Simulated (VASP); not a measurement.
A convergence study with VASP on BN (hex): one setting is varied, all else stays as given below, so the limit is that of these other settings. ε∞ is the independent-particle value.

```
CELL_PARAMETERS angstrom
      1.25200    -2.16853     0.00000
      1.25200     2.16853     0.00000
      0.00000     0.00000     6.66000
ATOMIC_POSITIONS crystal
  B  0.33333 0.66667 0.25000
  B  0.66667 0.33333 0.75000
  N  0.66667 0.33333 0.25000
  N  0.33333 0.66667 0.75000
```

Calculation: PBE GGA, VASP's PBE PAW potentials (set 64) (plane waves; VASP). The tightest run used: 700 eV cut-off, 8×8×3 Γ-centred mesh, Gaussian smearing of 0.050 eV, potentials B N.

Question: The settings run are NBANDS = 9; NBANDS = 10; NBANDS = 12; NBANDS = 16; NBANDS = 24; NBANDS = 40; NBANDS = 72; NBANDS = 136. From which on does the mean ε∞ stay within 0.05  of the tightest run?

Answer: From NBANDS = 40 on: it is off by 0.01 there and by no more than 0.05 in any finer run, while NBANDS = 24 is off by 0.06.
```json
[
 {"setting": "NBANDS = 9", "mean ε∞": "2.17", "bands": "9", "difference judged ()": "2.05"},
 {"setting": "NBANDS = 10", "mean ε∞": "2.95", "bands": "10", "difference judged ()": "1.28"},
 {"setting": "NBANDS = 12", "mean ε∞": "3.56", "bands": "12", "difference judged ()": "0.67"},
 {"setting": "NBANDS = 16", "mean ε∞": "4.00", "bands": "16", "difference judged ()": "0.23"},
 {"setting": "NBANDS = 24", "mean ε∞": "4.16", "bands": "24", "difference judged ()": "0.06"},
 {"setting": "NBANDS = 40", "mean ε∞": "4.21", "bands": "40", "difference judged ()": "0.01"},
 {"setting": "NBANDS = 72", "mean ε∞": "4.22", "bands": "72", "difference judged ()": "0.00"},
 {"setting": "NBANDS = 136", "mean ε∞": "4.23", "bands": "136", "difference judged ()": "0.00"}
]
```

The compound is BN in the hex structure. The cell was not relaxed at this level.
